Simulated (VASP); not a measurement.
Method: PBEsol GGA, VASP's PBE PAW potentials (set 64) (plane waves; VASP 6.6.1). Each cell was relaxed at this level.

Without a dispersion term in the relaxation, distances and binding between the weakly bound layers, chains or molecules are unreliable, and so is what depends on them.

Which of these has an unstable (imaginary) mode at Γ?
(A) TlBiTe2, P4/mmm (123)
(B) PbO, P4/nmm (129)
(C) NiAl, Pm-3m (221)
(D) NiSi2, Fm-3m (225)

A, TlBiTe2, P4/mmm (123). Its optical Γ-point modes are 64i, 23 (×2), 44, 54 (×2), 101 (×2), 114 cm⁻¹. This cell is a hypothetical ordered rock-salt arrangement, not the known rhombohedral (R-3m) phase of TlBiTe2, so the unstable mode says nothing against that phase.
